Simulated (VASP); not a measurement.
# Sb2O3 (Valentinite): structure and properties in VASP, part 2 of 4

What structure does Sb2O3 (Valentinite) take at this level, and what are its properties? The start is a cell from a database of measured crystal structures.

VASP 6.6.1; LDA; plane waves and PAW (Sb, O).

So far: The starting structure; Full relaxation (LDA).

### 2. Full relaxation (LDA) (continued)

Step by step (22 of 34):

```csv
step,energy less that of the first step (eV),largest force (eV/Å),pressure (GPa),volume (Å³)
1,0.0000,0.2984,-0.84,330.00
3,-0.1429,0.4134,-0.93,319.92
4,-0.1916,0.3202,-0.38,316.32
6,-0.2439,0.0719,-0.14,310.10
7,-0.2446,0.0761,-0.37,310.25
9,-0.2543,0.1171,0.25,308.68
10,-0.2575,0.0593,-0.07,308.85
12,-0.2597,0.0387,-0.01,308.57
14,-0.2610,0.0708,0.21,308.05
15,-0.2624,0.0607,0.07,308.17
17,-0.2634,0.0552,-0.17,308.40
18,-0.2647,0.0468,-0.06,308.13
20,-0.2655,0.0661,0.12,307.73
21,-0.2667,0.0472,0.07,307.70
23,-0.2686,0.0140,0.03,307.39
25,-0.2687,0.0141,0.00,307.39
26,-0.2688,0.0233,-0.05,307.42
28,-0.2691,0.0129,0.01,307.17
29,-0.2691,0.0160,0.03,307.13
31,-0.2692,0.0139,-0.01,307.17
32,-0.2692,0.0218,-0.03,307.20
34,-0.2693,0.0080,0.04,307.14
```

```csv
"conventional cell, symmetrised",before,after,change
a (Å),4.900,4.782,-2.4 %
b (Å),12.449,12.088,-2.9 %
c (Å),5.410,5.313,-1.8 %
volume (Å³/atom),16.50,15.36,-6.9 %
```

The atoms that moved most (Å, as changes of fractional coordinates times the final cell):

```csv
atom,dx,dy,dz,length
O11,0.000,0.000,0.116,0.116
O12,0.000,0.000,-0.116,0.116
O9,0.000,0.000,-0.116,0.116
O10,0.000,0.000,0.116,0.116
O19,0.033,-0.038,-0.039,0.064
O20,-0.033,0.038,-0.039,0.064
O14,0.033,0.038,-0.039,0.064
O13,-0.033,-0.038,-0.039,0.064
```

The relaxed structure:

```cif
data_structure
_symmetry_space_group_name_H-M 'P 1'
_symmetry_Int_Tables_number 1
_cell_length_a 4.7820
_cell_length_b 12.0880
_cell_length_c 5.3135
_cell_angle_alpha 90.000
_cell_angle_beta 90.000
_cell_angle_gamma 90.000
_cell_volume 307.14
loop_
_atom_site_label
_atom_site_type_symbol
_atom_site_fract_x
_atom_site_fract_y
_atom_site_fract_z
_atom_site_occupancy
Sb1 Sb 0.02890 0.12744 0.17987 1
Sb2 Sb 0.47110 0.37256 0.17987 1
Sb3 Sb 0.52890 0.87256 0.32013 1
Sb4 Sb 0.97110 0.62744 0.32013 1
Sb5 Sb 0.97110 0.87256 0.82013 1
Sb6 Sb 0.52890 0.62744 0.82013 1
Sb7 Sb 0.47110 0.12744 0.67987 1
Sb8 Sb 0.02890 0.37256 0.67987 1
O9 O 0.25000 0.25000 0.99904 1
O10 O 0.75000 0.75000 0.50096 1
O11 O 0.75000 0.75000 0.00096 1
O12 O 0.25000 0.25000 0.49904 1
O13 O 0.14395 0.05554 0.84732 1
O14 O 0.35605 0.44446 0.84732 1
O15 O 0.64395 0.94446 0.65268 1
O16 O 0.85605 0.55554 0.65268 1
O17 O 0.85605 0.94446 0.15268 1
O18 O 0.64395 0.55554 0.15268 1
O19 O 0.35605 0.05554 0.34732 1
O20 O 0.14395 0.44446 0.34732 1
```

A gap read on the k-mesh alone can miss the band edges.

This step gave:

```yaml
electrons: 112
bands: 76
irreducible_k_points: 18
symmetry_operations: 8
free_energy_toten: -134.3541 eV
fermi_energy: 6.271 eV
pressure: 0.04033 GPa
metallic: no
valence_top_at_k: 0, 0, 0
conduction_bottom_at_k: 0, 0, 0
least_direct_gap_at_k: 0, 0, 0
scf_cycles_over_all_ionic_steps: 227
gap_on_the_k_mesh: 1.553 eV
least_direct_gap_on_the_k_mesh: 1.553 eV
```

It ends with a largest force of 0.008 eV/Å and a pressure of 0.04 GPa. The volume lies -6.9 % from that of the database's start, which holds the thermal and zero-point expansion of its experiment. LDA is known to overbind.

### 3. Second relaxation

The basis stayed that of the start cell while the cell moved. A rerun from the cell reached resets it; the error of the finite cutoff stays.

INCAR reads:

```
SYSTEM = Sb2O3
PREC = Accurate
ENCUT = 520
EDIFF = 1E-06
NELM = 100
ISMEAR = 0
SIGMA = 0.05
LREAL = .FALSE.
ALGO = Normal
GGA = CA
NBANDS = 76
LORBIT = 11
LWAVE = .FALSE.
LCHARG = .FALSE.
KPAR = 4
NCORE = 2
IBRION = 2
NSW = 60
ISIF = 3
EDIFFG = -0.01
```

POSCAR reads:

```
Sb2O3
1.0
    4.7819833639      0.0000000000      0.0000000000
    0.0000000000     12.0879556440      0.0000000000
    0.0000000000      0.0000000000      5.3134953360
Sb O
8 12
Direct
    0.0289015802      0.1274377817      0.1798682476
    0.4710984198      0.3725622183      0.1798682476
    0.5289015802      0.8725622183      0.3201317524
    0.9710984198      0.6274377817      0.3201317524
    0.9710984198      0.8725622183      0.8201317524
    0.5289015802      0.6274377817      0.8201317524
    0.4710984198      0.1274377817      0.6798682476
    0.0289015802      0.3725622183      0.6798682476
    0.2500000000      0.2500000000      0.9990371949
    0.7500000000      0.7500000000      0.5009628051
    0.7500000000      0.7500000000      0.0009628051
    0.2500000000      0.2500000000      0.4990371949
    0.1439451238      0.0555362401      0.8473217566
    0.3560548762      0.4444637599      0.8473217566
    0.6439451238      0.9444637599      0.6526782434
    0.8560548762      0.5555362401      0.6526782434
    0.8560548762      0.9444637599      0.1526782434
    0.6439451238      0.5555362401      0.1526782434
    0.3560548762      0.0555362401      0.3473217566
    0.1439451238      0.4444637599      0.3473217566
```

KPOINTS reads:

```
Automatic mesh
0
Gamma
4 2 4
0 0 0
```

The projector-augmented-wave data sets are Sb and O (LDA family, release 64).

Run with:

```sh
mpirun -np 8 vasp_std
```

Log:

```text
[banner, memory and clock lines left out]
running    8 mpi-ranks, on    1 nodes
 distrk:  each k-point on    2 cores,    4 groups
 distr:  one band on    2 cores,    1 groups

 POSCAR found type information on POSCAR SbO
 POSCAR found :  2 types and      20 ions
 [... a notice as in an earlier step ...]

 LDA part: xc-table for (Slater(with rela. corr.)+CA(PZ))
 , standard interpolation
 POSCAR, INCAR and KPOINTS ok, starting setup
 FFT: planning ... GRIDC
 FFT: planning ... GRID_SOFT
 FFT: planning ... GRID
 WAVECAR not read
 entering main loop
       N       E                     dE             d eps       ncg     rms          rms(c)
DAV:   1     0.973659031808E+03    0.97366E+03   -0.48453E+04  2736   0.132E+03
DAV:   2    -0.366657043405E+02   -0.10103E+04   -0.96217E+03  3552   0.286E+02
DAV:   3    -0.152908494543E+03   -0.11624E+03   -0.11437E+03  3080   0.118E+02
DAV:   4    -0.155875450499E+03   -0.29670E+01   -0.29443E+01  3440   0.194E+01
DAV:   5    -0.155963659584E+03   -0.88209E-01   -0.88064E-01  3464   0.317E+00    0.301E+01
DAV:   6    -0.134914440496E+03    0.21049E+02   -0.99173E+01  2896   0.383E+01    0.171E+01
DAV:   7    -0.134680377596E+03    0.23406E+00   -0.86388E+00  3104   0.101E+01    0.574E+00
DAV:   8    -0.134430360280E+03    0.25002E+00   -0.75569E-01  3220   0.339E+00    0.249E+00
DAV:   9    -0.134333734455E+03    0.96626E-01   -0.10058E-01  3296   0.145E+00    0.586E-01
DAV:  10    -0.134333238859E+03    0.49560E-03   -0.13040E-02  3316   0.469E-01    0.183E-01
DAV:  11    -0.134333696762E+03   -0.45790E-03   -0.29763E-03  3224   0.198E-01    0.141E-01
DAV:  12    -0.134333389748E+03    0.30701E-03   -0.90536E-04  3252   0.136E-01    0.302E-02
DAV:  13    -0.134333392362E+03   -0.26137E-05   -0.22701E-04  3192   0.524E-02    0.323E-02
DAV:  14    -0.134333391445E+03    0.91680E-06   -0.23731E-05  3264   0.199E-02    0.180E-02
DAV:  15    -0.134333390150E+03    0.12947E-05   -0.10216E-05  3084   0.125E-02    0.469E-03
DAV:  16    -0.134333390055E+03    0.94796E-07   -0.10264E-06  1680   0.438E-03
   1 F= -.13433339E+03 E0= -.13433339E+03  d E =-.134333E+03
 curvature:   0.00 expect dE= 0.000E+00 dE for cont linesearch  0.000E+00
 trial: gam= 0.00000 g(F)=  0.479E-04 g(S)=  0.136E-03 ort = 0.000E+00 (trialstep = 0.100E+01)
 search vector abs. value=  0.184E-03
 reached required accuracy - stopping structural energy minimisation
```

Wall time 63 s (8 MPI ranks of Intel Xeon Platinum 8259CL at 2.50GHz (Skylake/Cascade Lake), shared host); peak memory 2.5 GiB.

From OUTCAR (step 3):

```text
  LATTYP: Found a simple orthorhombic cell.
 ALAT       =     4.7819833639
 B/A-ratio  =     1.1111488543
 C/A-ratio  =     2.5278121491

 Found     18 irreducible k-points:

   dimension x,y,z NGX =    36 NGY =   90 NGZ =   40
   dimension x,y,z NGXF=    72 NGYF=  180 NGZF=   80

   ENCUT  =  520.0 eV  38.22 Ry    6.18 a.u.   8.89 22.48  9.88*2*pi/ulx,y,z

   NELECT =     112.0000    total number of electrons

 E-fermi :   6.2910

 k-point     1 :       0.0000    0.0000    0.0000
  band No.  band energies     occupation
    ...
     52       4.5738      2.00000
     53       4.7006      2.00000
     54       5.2636      2.00000
     55       5.7779      2.00000
     56       6.0266      2.00000
     57       7.5799      0.00000
     58       8.0643      0.00000
     59       8.1726      0.00000
     60       9.0232      0.00000
     61       9.2971      0.00000
    ...

 k-point     2 :       0.2500    0.0000    0.0000
  band No.  band energies     occupation
    ...
     52       4.6267      2.00000
     53       4.7919      2.00000
     54       5.3004      2.00000
     55       5.6470      2.00000
     56       5.6837      2.00000
     57       8.3528      0.00000
     58       8.5340      0.00000
     59       8.7126      0.00000
     60       8.7808      0.00000
     61       9.5256      0.00000
    ...

  Total        0.0993762      0.0840319      0.1982267      0.0000000      0.0000000     -0.0000000
  in kB        0.5183842      0.4383424      1.0340260      0.0000000      0.0000000     -0.0000000
  external PRESSURE =       0.6635842 kB  Pullay stress =       0.0000000 kB

  energy-cutoff  :      520.00
  volume of cell :      307.14
      direct lattice vectors                 reciprocal lattice vectors
     4.781983364  0.000000000  0.000000000     0.209118252  0.000000000  0.000000000
     0.000000000 12.087955644  0.000000000     0.000000000  0.082726975  0.000000000
     0.000000000  0.000000000  5.313495336     0.000000000  0.000000000  0.188200033

 POSITION                                       TOTAL-FORCE (eV/Angst)
 -----------------------------------------------------------------------------------
      0.13821      1.54046      0.95573        -0.003861     -0.006954      0.001086
      2.25278      4.50352      0.95573         0.003861      0.006954      0.001086
      2.52920     10.54749      1.70102        -0.003861      0.006954     -0.001086
      4.64378      7.58444      1.70102         0.003861     -0.006954     -0.001086
      4.64378     10.54749      4.35777         0.003861      0.006954     -0.001086
      2.52920      7.58444      4.35777        -0.003861     -0.006954     -0.001086
      2.25278      1.54046      3.61248         0.003861     -0.006954      0.001086
      0.13821      4.50352      3.61248        -0.003861      0.006954      0.001086
      1.19550      3.02199      5.30838         0.000000      0.000000      0.001513
      3.58649      9.06597      2.66186         0.000000      0.000000     -0.001513
      3.58649      9.06597      0.00512         0.000000      0.000000     -0.001513
      1.19550      3.02199      2.65163         0.000000      0.000000      0.001513
      0.68834      0.67132      4.50224        -0.001203      0.005994     -0.004600
      1.70265      5.37266      4.50224         0.001203     -0.005994     -0.004600
      3.07933     11.41664      3.46800        -0.001203     -0.005994      0.004600
      4.09364      6.71530      3.46800         0.001203      0.005994      0.004600
      4.09364     11.41664      0.81126         0.001203     -0.005994      0.004600
      3.07933      6.71530      0.81126        -0.001203      0.005994      0.004600
      1.70265      0.67132      1.84549         0.001203      0.005994     -0.004600
      0.68834      5.37266      1.84549        -0.001203     -0.005994     -0.004600
 -----------------------------------------------------------------------------------
    total drift:                                0.000000      0.000000     -0.000000

  FREE ENERGIE OF THE ION-ELECTRON SYSTEM (eV)
  ---------------------------------------------------
  free  energy   TOTEN  =      -134.3333900552 eV

  energy  without entropy=     -134.3333900552  energy(sigma->0) =     -134.33339006

 total charge
# of ion       s       p       d       tot
------------------------------------------
    1        1.233   0.929   0.134   2.296
    2        1.233   0.929   0.134   2.296
    3        1.233   0.929   0.134   2.296
    4        1.233   0.929   0.134   2.296
    5        1.233   0.929   0.134   2.296
    6        1.233   0.929   0.134   2.296
    7        1.233   0.929   0.134   2.296
    8        1.233   0.929   0.134   2.296
    9        1.569   3.451   0.000   5.021
   10        1.569   3.451   0.000   5.021
   11        1.569   3.451   0.000   5.021
   12        1.569   3.451   0.000   5.021
   13        1.566   3.453   0.000   5.019
   14        1.566   3.453   0.000   5.019
   15        1.566   3.453   0.000   5.019
   16        1.566   3.453   0.000   5.019
   17        1.566   3.453   0.000   5.019
   18        1.566   3.453   0.000   5.019
   19        1.566   3.453   0.000   5.019
   20        1.566   3.453   0.000   5.019
--------------------------------------------------
tot         28.668  48.858   1.076  78.601

[... 5 parts as in an earlier step ...]

[... 6 further parts left out ...]
```

CONTCAR:

```
Sb2O3
   1.00000000000000
     4.7819833639000002    0.0000000000000000    0.0000000000000000
     0.0000000000000000   12.0879556440000009    0.0000000000000000
     0.0000000000000000    0.0000000000000000    5.3134953359999999
  Sb              O
     8    12
Direct
     0.0289015801999994    0.1274377817000030    0.1798682475999982
     0.4710984198000006    0.3725622182999970    0.1798682475999982
     0.5289015801999994    0.8725622182999970    0.3201317524000018
     0.9710984198000006    0.6274377817000030    0.3201317524000018
     0.9710984198000006    0.8725622182999970    0.8201317524000018
     0.5289015801999994    0.6274377817000030    0.8201317524000018
     0.4710984198000006    0.1274377817000030    0.6798682475999982
     0.0289015801999994    0.3725622182999970    0.6798682475999982
     0.2500000000000000    0.2500000000000000    0.9990371948999979
     0.7500000000000000    0.7500000000000000    0.5009628051000021
     0.7500000000000000    0.7500000000000000    0.0009628051000021
     0.2500000000000000    0.2500000000000000    0.4990371948999979
     0.1439451238000018    0.0555362400999968    0.8473217566000031
     0.3560548761999982    0.4444637599000032    0.8473217566000031
     0.6439451238000018    0.9444637599000032    0.6526782433999969
     0.8560548761999982    0.5555362400999968    0.6526782433999969
     0.8560548761999982    0.9444637599000032    0.1526782433999969
     0.6439451238000018    0.5555362400999968    0.1526782433999969
     0.3560548761999982    0.0555362400999968    0.3473217566000031
     0.1439451238000018    0.4444637599000032    0.3473217566000031
```

Little changed from the start: no atom moved by 0.005 Å and no cell edge by 0.1 %.

This step gave:

```
free energy (TOTEN)             : -134.3334 eV
Fermi energy                    : 6.291 eV
pressure                        : 0.06636 GPa
SCF cycles over all ionic steps : 16
```

It ends with a largest force of 0.008 eV/Å and a pressure of 0.07 GPa. The volume moved by under 0.01 %: the run met its threshold at the first step.

(Continued in part 3 of 4.)

[Lines on the potential files, build, host, timing and source positions are cut from VASP's logs without a mark.]

[Logs are printed without paths, hosts, clocks, repeated set-up lines and the standing remarks that a program may print on its own settings, such as how far it seeks lower states.]

[Hosts, paths, dates, database ids (printed as entryN), source tags and the programs' standing remarks are cut or masked in the printed files.]

[A measured line is paired with the nearest computed mode of its activity, which favours agreement.]

[In band tables of VASP the shares of atoms and orbitals are scaled to a sum of 1 inside the atoms' spheres.]
